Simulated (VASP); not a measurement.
# LuP (Pm-3m) in VASP: notebook

Runs on LuP. Level: PBEsol. Tasks: single point.

All numbers are computed with VASP 6.6.1; they aren't measurements. Logs are shortened: lines on timing, memory, paths and dates and some standing lists are left out, and cuts for length are marked.

### 1 The structure

It takes space group Pm-3m (No. 221, cubic). Conventional cell: a = 3.393 Å, b = 3.393 Å, c = 3.393 Å, α = 90.00°, β = 90.00°, γ = 90.00°. Lu (site symmetry m-3m) has 8 P at 2.94 Å as nearest neighbours. P (site symmetry m-3m) is surrounded by 8 Lu at 2.94 Å.

The cell was built by a generator and needn't be a form met in nature.

### 2 Single point, PBEsol

INCAR

```
SYSTEM = LuP
  ALGO = Normal
  EDIFF = 1E-6
  ENCUT = 520
  GGA = PS
  ISIF = 2
  ISMEAR = -1
  LASPH = .True.
  LCHARG = .False.
  LREAL = .False.
  LWAVE = .False.
  NBANDS = 22
  NELM = 80
  PREC = Accurate
  SIGMA = 0.02
```

KPOINTS

```
k-points
0
Gamma
  6 6 6
  0 0 0
```

POSCAR

```
LuP
1.0
    3.3927954290      0.0000000000      0.0000000000
    0.0000000000      3.3927954290      0.0000000000
    0.0000000000      0.0000000000      3.3927954290
Lu P
1 1
Direct
    0.0000000000      0.0000000000      0.0000000000
    0.5000000000      0.5000000000      0.5000000000
```

Potentials or basis: VASP PAW PBE potentials, release 64 (Lu, P).

Command:

```console
$ cat potpaw_PBE.64/Lu/POTCAR potpaw_PBE.64/P/POTCAR > POTCAR
$ mpirun -np 1 vasp_std > vasp.out
```

OUTCAR:

```text
SYSTEM = LuP
   EDIFF = 1E-6
   ENCUT = 520
   GGA = PS
   ISIF = 2
   ISMEAR = -1
   LASPH = .True.
   LREAL = .False.
   NELM = 80
   PREC = Accurate

 ion  position               nearest neighbor table
   1  0.000  0.000  0.000-   2 2.94   2 2.94   2 2.94   2 2.94   2 2.94   2 2.94   2 2.94   2 2.94

   2  0.500  0.500  0.500-   1 2.94   1 2.94   1 2.94   1 2.94   1 2.94   1 2.94   1 2.94   1 2.94

  LATTYP: Found a simple cubic cell.
 ALAT       =     3.3927954290

  Lattice vectors:

 A1 = (   3.3927954290,   0.0000000000,   0.0000000000)
 A2 = (   0.0000000000,   3.3927954290,   0.0000000000)
 A3 = (   0.0000000000,   0.0000000000,   3.3927954290)

Analysis of symmetry for initial positions (statically):
=====================================================================
 Subroutine PRICEL returns:
 Original cell was already a primitive cell.

 Routine SETGRP: Setting up the symmetry group for a
 simple cubic supercell.

 Subroutine GETGRP returns: Found 48 space group operations
 (whereof 48 operations were pure point group operations)
 out of a pool of 48 trial point group operations.

The static configuration has the point symmetry O_h .

Analysis of symmetry for dynamics (positions and initial velocities):
=====================================================================
 Subroutine PRICEL returns:
 Original cell was already a primitive cell.

 Routine SETGRP: Setting up the symmetry group for a
 simple cubic supercell.

 Subroutine GETGRP returns: Found 48 space group operations
 (whereof 48 operations were pure point group operations)
 out of a pool of 48 trial point group operations.

The dynamic configuration has the point symmetry O_h .

 Subroutine INISYM returns: Found 48 space group operations
 (whereof 48 operations are pure point group operations),
 and found     1 'primitive' translations

----------------------------------------------------------------------------------------

                                     Primitive cell

  volume of cell :      39.0547

  direct lattice vectors                    reciprocal lattice vectors
     3.392795429  0.000000000  0.000000000     0.294742203  0.000000000  0.000000000
     0.000000000  3.392795429  0.000000000     0.000000000  0.294742203  0.000000000
     0.000000000  0.000000000  3.392795429     0.000000000  0.000000000  0.294742203

  length of vectors
     3.392795429  3.392795429  3.392795429     0.294742203  0.294742203  0.294742203

  position of ions in fractional coordinates (direct lattice)
     0.000000000  0.000000000  0.000000000
     0.500000000  0.500000000  0.500000000

  ion indices of the primitive-cell ions
   primitive index   ion index
                 1           1
                 2           2

----------------------------------------------------------------------------------------

 KPOINTS: k-points

Automatic generation of k-mesh.
 Grid dimensions read from file:
 generate k-points for:    6    6    6

 Generating k-lattice:

  Cartesian coordinates                     Fractional coordinates (reciprocal lattice)
     0.049123701  0.000000000  0.000000000     0.166666667  0.000000000  0.000000000
     0.000000000  0.049123701  0.000000000     0.000000000  0.166666667  0.000000000
     0.000000000  0.000000000  0.049123701     0.000000000  0.000000000  0.166666667

  Length of vectors
     0.049123701  0.049123701  0.049123701

  Shift w.r.t. Gamma in fractional coordinates (k-lattice)
     0.000000000  0.000000000  0.000000000

 Subroutine IBZKPT returns following result:
 ===========================================

 Found     20 irreducible k-points:

 Following reciprocal coordinates:
            Coordinates               Weight
  0.000000  0.000000  0.000000      1.000000
  0.166667  0.000000  0.000000      6.000000
  0.333333  0.000000  0.000000      6.000000
  0.500000  0.000000  0.000000      3.000000
  0.166667  0.166667  0.000000     12.000000
  0.333333  0.166667  0.000000     24.000000
[... 12 lines left out ...]
  0.500000  0.500000  0.333333      6.000000
  0.500000  0.500000  0.500000      1.000000
   k-points           NKPTS =     20   k-points in BZ     NKDIM =     20   number of bands    NBANDS=     22
   number of dos      NEDOS =    301   number of ions     NIONS =      2
   total plane-waves  NPLWV =  21952
   dimension x,y,z NGX =    28 NGY =   28 NGZ =   28
   dimension x,y,z NGXF=    56 NGYF=   56 NGZF=   56
   ions per type =               1   1
   NGX,Y,Z   is equivalent  to a cutoff of  13.72, 13.72, 13.72 a.u.
   NGXF,Y,Z  is equivalent  to a cutoff of  27.44, 27.44, 27.44 a.u.
 SYSTEM =  LuP
   PREC   = accura    normal or accurate (medium, high low for compatibility)
   ISTART =      0    job   : 0-new  1-cont  2-samecut
   ICHARG =      2    charge: 1-file 2-atom 10-const
   ISPIN  =      1    spin polarized calculation?
   LNONCOLLINEAR =      F non collinear calculations
   LSORBIT =      F    spin-orbit coupling
   LASPH  =      T    aspherical Exc in radial PAW
   ENCUT  =  520.0 eV  38.22 Ry    6.18 a.u.   6.31  6.31  6.31*2*pi/ulx,y,z
   NELM   =     80;   NELMIN=  2; NELMDL= -5     # of ELM steps
   EDIFF  = 0.1E-05   stopping-criterion for ELM
   LREAL  =      F    real-space projection
   EDIFFG = 0.1E-04   stopping-criterion for IOM
   NSW    =      0    number of steps for IOM
   IBRION =     -1    ionic relax: 0-MD 1-quasi-New 2-CG
   NFREE  =      0    steps in history (QN), initial steepest desc. (CG)
   ISIF   =      2    stress and relaxation
   ISYM   =      2    0-nonsym 1-usesym 2-fastsym
   POTIM  = 0.5000    time-step for ionic-motion
   TEBEG  =    0.0;   TEEND  =   0.0 temperature during run
   PSTRESS=    0.0 pullay stress
   NELECT =      30.0000    total number of electrons
   NUPDOWN=      -1.0000    fix difference up-down
   EMIN   =  10.00;   EMAX   =-10.00  energy-range for DOS
   EFERMI =   0.00;   METHOD = LEGACY
   ISMEAR =    -1;   SIGMA  =   0.02  broadening in eV -4-tet -1-fermi 0-gaus
   EFERMI_NEDOS =   21; number of points for ismear=-14 and -15
   IALGO  =     38    algorithm
   IMIX   =      4    mixing-type and parameters
     AMIX     =   0.40;   BMIX     =  1.00
     AMIX_MAG =   1.60;   BMIX_MAG =  1.00
  volume/ion in A,a.u.               =      19.53       131.78
  Fermi-wavevector in a.u.,A,eV,Ry     =   1.499308  2.833282 30.584876  2.247925
  Thomas-Fermi vector in A             =   2.610955
   LORBIT       =      0    0 simple, 1 ext, 2 COOP (PROOUT), +10 PAW based schemes
   GGA     = PS    functional components
   LHFCALC =     F    Hartree Fock is set to
   AEXX    =    0.0000 exact exchange contribution
   IVDW    =     0    specifies the selected vdW correction
   LEPSILON=     F    determine dielectric tensor
   LRPA    =     F    only Hartree local field effects (RPA)
 non-spin polarized calculation
  energy-cutoff  :      520.00
  volume of cell :       39.05
 maximum number of plane-waves:      1068
 NGX is ok and might be reduce to    28
   NGX = 13   NGY = 13   NGZ = 13

 number of electron      30.0000019 magnetization

 Free energy of the ion-electron system (eV)
  ---------------------------------------------------
  ext. energy  EPLUGINS =         0.00000000
  ---------------------------------------------------
  free energy    TOTEN  =       -12.74495473 eV

  energy without entropy =      -12.74398954  energy(sigma->0) =      -12.74447214

 E-fermi :   5.2033     XC(G=0): -11.5767

 val. band max:        5.1249946177   @ k =   0.1667   0.0000   0.0000
 cond. band min:       5.2344035605   @ k =   0.3333   0.0000   0.0000
 fundamental gap:      0.1094089427
 Fermi energy:         5.2033436838

 k-point     1 :       0.0000    0.0000    0.0000
  band No.  band energies     occupation
      1     -51.0923      2.00000
      2     -21.6358      2.00000
      3     -21.6358      2.00000
      4     -21.6358      2.00000
      5      -6.6948      2.00000
      6       0.1625      2.00000
[... 14 lines left out ...]
     21       9.8708      0.00000
     22      15.4974      0.00000

 k-point     2 :       0.1667    0.0000    0.0000
  band No.  band energies     occupation
      1     -51.0891      2.00000
      2     -21.7272      2.00000
      3     -21.6275      2.00000
      4     -21.6275      2.00000
      5      -6.3334      2.00000
      6       0.1385      2.00000
[... 14 lines left out ...]
     21      10.2683      0.00000
     22      13.9260      0.00000

 k-point     3 :       0.3333    0.0000    0.0000
  band No.  band energies     occupation
      1     -51.0825      2.00000
      2     -21.9044      2.00000
      3     -21.6109      2.00000
      4     -21.6109      2.00000
      5      -5.4135      2.00000
      6      -0.0330      2.00000
[... 14 lines left out ...]
     21      11.7342      0.00000
     22      11.7876      0.00000

 k-point     4 :       0.5000    0.0000    0.0000
  band No.  band energies     occupation
      1     -51.0792      2.00000
      2     -21.9905      2.00000
      3     -21.6025      2.00000
      4     -21.6025      2.00000
      5      -4.7229      2.00000
      6      -0.9958      2.00000
[... 14 lines left out ...]
     21      12.4845      0.00000
     22      12.4845      0.00000

 k-point     5 :       0.1667    0.1667    0.0000
  band No.  band energies     occupation
      1     -51.0858      2.00000
      2     -21.7233      2.00000
      3     -21.7109      2.00000
      4     -21.6194      2.00000
      5      -6.0104      2.00000
      6       0.1415      2.00000
[... 317 lines left out ...]
 k-point    18 :       0.5000    0.3333    0.3333
  band No.  band energies     occupation
      1     -51.0601      2.00000
      2     -21.9077      2.00000
      3     -21.8218      2.00000
      4     -21.8139      2.00000
      5      -3.7875      2.00000
      6       0.1474      2.00000
[... 14 lines left out ...]
     21      13.3501      0.00000
     22      13.7246      0.00000

 k-point    19 :       0.5000    0.5000    0.3333
  band No.  band energies     occupation
      1     -51.0569      2.00000
      2     -21.8949      2.00000
      3     -21.8949      2.00000
      4     -21.8068      2.00000
      5      -3.4582      2.00000
      6       0.1498      2.00000
[... 14 lines left out ...]
     21      12.9475      0.00000
     22      14.1564      0.00000

 k-point    20 :       0.5000    0.5000    0.5000
  band No.  band energies     occupation
      1     -51.0538      2.00000
      2     -21.8828      2.00000
      3     -21.8828      2.00000
      4     -21.8828      2.00000
      5      -2.9330      2.00000
      6       0.1731      2.00000
[... 14 lines left out ...]
     21      13.5384      0.00000
     22      13.5384      0.00000

------------------------ aborting loop because EDIFF is reached ----------------------------------------

  FORCE on cell =-STRESS in cart. coord.  units (eV):
  Direction    XX          YY          ZZ          XY          YZ          ZX
  --------------------------------------------------------------------------------------
  -------------------------------------------------------------------------------------
  Total       -0.6841116     -0.6841116     -0.6841116      0.0000000      0.0000000     -0.0000000
  in kB      -28.0649671    -28.0649671    -28.0649671      0.0000000      0.0000000     -0.0000000
  external PRESSURE =     -28.0649671 kB  Pullay stress =       0.0000000 kB

 VOLUME and BASIS-vectors are now :
 -----------------------------------------------------------------------------
  energy-cutoff  :      520.00
  volume of cell :       39.05
      direct lattice vectors                 reciprocal lattice vectors
     3.392795429  0.000000000  0.000000000     0.294742203  0.000000000  0.000000000
     0.000000000  3.392795429  0.000000000     0.000000000  0.294742203  0.000000000
     0.000000000  0.000000000  3.392795429     0.000000000  0.000000000  0.294742203

 POSITION                                       TOTAL-FORCE (eV/Angst)
 -----------------------------------------------------------------------------------
      0.00000      0.00000      0.00000         0.000000      0.000000      0.000000
      1.69640      1.69640      1.69640         0.000000      0.000000      0.000000
 -----------------------------------------------------------------------------------
    total drift:                               -0.000000     -0.000000     -0.000000

  FREE ENERGIE OF THE ION-ELECTRON SYSTEM (eV)
  ---------------------------------------------------
  free  energy   TOTEN  =       -12.7449547317 eV

  energy  without entropy=      -12.7439895408  energy(sigma->0) =      -12.74447214
```

It took 27 s on 1 thread of AMD EPYC 7R43 (Zen 3), shared host; peak memory 0.14 GiB.

Results:

```yaml
Free_energy: -12.7450 eV
Pressure: -2.8 GPa
Band_gap_on_the_k_mesh: none (metal or under the smearing width)
```

Caveat: the PAW data sets were made with another functional, which shifts forces and pressure a little.

### 3 Single point, PBEsol, collinear spin, zero start

INCAR

```
SYSTEM = LuP
  PREC = Accurate
  ENCUT = 520
  EDIFF = 1E-6
  ISMEAR = -1
  SIGMA = 0.02
  LREAL = .FALSE.
  LASPH = .TRUE.
  NELM = 150
  ALGO = Normal
  ISIF = 2
  LWAVE = .FALSE.
  LCHARG = .FALSE.
  ISPIN = 2
  MAGMOM = 0 0
  LORBIT = 11
  GGA = PS
  NBANDS = 26
```

KPOINTS

```
Automatic mesh
0
G
  6 6 6
  0 0 0
```

POSCAR is that of step 2.

Potentials or basis: VASP PAW PBE potentials, release 64 (Lu, P).

Command:

```console
$ cat potpaw_PBE.64/Lu/POTCAR potpaw_PBE.64/P/POTCAR > POTCAR
$ mpirun -np 1 vasp_std > vasp.out
```

Run time: 68 s. Hardware: 1 thread of AMD EPYC 7R43 (Zen 3), shared host; peak memory 0.16 GiB.

Results (log left out):

```yaml
Free_energy: -12.7450 eV
Pressure: -2.8 GPa
Band_gap_on_the_k_mesh: none (metal or under the smearing width)
Net_moment: 0.00 μB per cell
Valence_electrons_inside_the_program's_atomic_spheres: Lu 23.19; P 2.51
```

Levels at points of the mesh, in eV from the Fermi level:
Spin up:
| k point | band 12 | band 13 | band 14 | band 15 | band 16 | band 17 | band 18 | band 19 |
| --- | --- | --- | --- | --- | --- | --- | --- | --- |
| (0.00, 0.00, 0.00) | -4.98 | -0.85 | -0.85 | 0.25 | 0.25 | 0.25 | 3.45 | 4.67 |
| (0.50, 0.00, 0.00) | -4.97 | -4.97 | -0.91 | -0.91 | 0.45 | 5.37 | 5.54 | 5.95 |
| (0.50, 0.50, 0.00) | -4.97 | -3.37 | -3.37 | -1.28 | 1.47 | 2.34 | 2.34 | 3.50 |
| (0.50, 0.50, 0.50) | -4.85 | -4.52 | -4.52 | -4.52 | 3.73 | 3.73 | 3.73 | 7.13 |
Spin down:
| k point | band 13 | band 14 | band 15 | band 16 | band 17 | band 18 |
| --- | --- | --- | --- | --- | --- | --- |
| (0.00, 0.00, 0.00) | -0.85 | -0.85 | 0.25 | 0.25 | 0.25 | 3.45 |
| (0.50, 0.00, 0.00) | -4.97 | -0.91 | -0.91 | 0.45 | 5.37 | 5.54 |
| (0.50, 0.50, 0.00) | -3.37 | -3.37 | -1.28 | 1.47 | 2.34 | 2.34 |
| (0.50, 0.50, 0.50) | -4.52 | -4.52 | -4.52 | 3.73 | 3.73 | 3.73 |

Caveat: the PAW data sets were made with another functional, which shifts forces and pressure a little; spin-orbit coupling is left out, which moves the levels of the heavy elements.

[end of part 1 of 2]
